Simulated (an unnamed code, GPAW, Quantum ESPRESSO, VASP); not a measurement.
One structure in several programs: Ge (P-1, 2 atoms in the cell)

Self-consistent single point, at a second geometry (atoms moved at random). First geometry:

```
Ge
1.0
    0.00000     2.85107     2.85107
    2.85107     0.00000     2.85107
    2.85107     2.85107     0.00000
Ge
2
Direct
  0.00000   0.00000   0.00000
  0.25000   0.25000   0.25000
```

Second geometry:
```xyz
2
Lattice="0.0000 2.8511 2.8511 2.8511 0.0000 2.8511 2.8511 2.8511 0.0000" Properties=species:S:1:pos:R:3 pbc="T T T"
Ge    -0.0125    -0.0637    -0.0018
Ge     1.4381     1.4892     1.4274
```

Shared settings, as the unnamed code writes them: kpoints.mp_grid.grid = 5 5 5; scf.occupations.method = fermi_dirac; scf.occupations.width = 0.0007 Ry. Potentials and cutoffs stand in the table.

```tsv
code	model	ΔF from the first geometry (meV/atom)	pressure (GPa)	largest force (eV/Å)	cutoff
VASP	PBE, VASP's PBE PAW potentials (set 64)	42.7	1.42	1.360	300 eV
GPAW	PBE, GPAW PAW datasets PBE (gpaw-data 1.0.1)	44.2	3.14	1.405	550 eV
unnamed code	PBE, default PAW files	42.7	2.83	1.363	30.9 Ry
Quantum ESPRESSO	PBE, PSlibrary PAW (PBE) pseudopotentials	44.6	3.23	1.415	30 Ry
```

The spread over the programs that give each value: ΔF from the first geometry within 1.9 meV/atom; pressure within 1.81 GPa; largest force within 0.055 eV/Å.

The unnamed code's pressure is given at a fixed set of plane waves, as the other plane-wave codes print theirs. In the pressure, VASP (by 1.57) lies more than 1 GPa from the median of the plane-wave programs.

VASP's run is marked for a possible Pulay error in its stress at this cutoff; no cutoff test was made.

The starting cell has typed, rounded lattice constants, without a prior relaxation at this level. Its lattice was rescaled by a random factor within 2.5 % of one. For this run, on top of that: atoms moved at random.

Left out of this page: ABINIT, CP2K, PySCF, Elk, FLEUR and SIESTA (not drawn, or without a comparable value).

Keys are those of the unnamed code.
